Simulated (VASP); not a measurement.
Input:

```xyz
5
Lattice="4.0156 0.0000 0.0000 0.0000 4.0156 0.0000 0.0000 0.0000 4.0156" Properties=species:S:1:pos:R:3 pbc="T T T"
Ba     0.0000     0.0000     0.0000
Ti     2.0078     2.0078     2.0078
O      2.0078     0.0000     2.0078
O      0.0000     2.0078     2.0078
O      2.0078     2.0078     0.0000
```

Computed with PBE GGA with D3 dispersion (zero damping), VASP's PBE PAW potentials (set 64) (plane waves; VASP). Settings: 520 eV cut-off, 6×6×6 Γ-centred mesh, tetrahedra with Blöchl corrections, potentials Ba_sv Ti_sv O.

Unless said otherwise, spin-orbit coupling is left out, though it shifts the bands of the heavy elements here.

Tabulate the total density of states (states/eV per cell) against energy (eV; zero at the valence-band maximum or, without a gap, the Fermi level).

```
E (eV) | DOS (states/eV)
    -9.88 | ############################## 8.86
    -9.53 | # 0.26
    -9.17 |  0.00
    -8.69 |  0.00
    -8.33 |  0.00
    -7.98 |  0.00
    -7.62 |  0.00
    -7.14 |  0.00
    -6.78 |  0.00
    -6.43 |  0.00
    -6.07 |  0.00
    -5.59 |  0.00
    -5.23 |  0.00
    -4.88 |  0.00
    -4.52 |  0.00
    -4.16 | ######## 2.23
    -3.68 | ########## 3.03
    -3.33 | ############# 3.90
    -2.97 | ############# 3.77
    -2.61 | ########################## 7.72
    -2.13 | ############ 3.53
    -1.78 | ########### 3.24
    -1.42 | ###### 1.64
    -1.06 | ################## 5.29
    -0.58 | #################### 5.80
    -0.23 | ########## 2.89
     0.13 |  0.00
     0.49 |  0.00
     0.85 |  0.00
     1.32 |  0.00
     1.68 |  0.02
     2.04 | ### 0.75
     2.40 | ####### 1.96
     2.87 | ######## 2.31
     3.23 | ################## 5.42
     3.59 | ############### 4.53
     3.95 | ##### 1.44
     4.42 | #### 1.19
     4.78 | ##### 1.37
     5.14 | ### 0.93
```
Within 2 eV below the valence-band maximum the largest weight inside VASP's projection spheres is O p.

The compound is BaTiO3 in the cubic perovskite structure, the ideal cubic form; the compound distorts at low or room temperature. It was relaxed first.
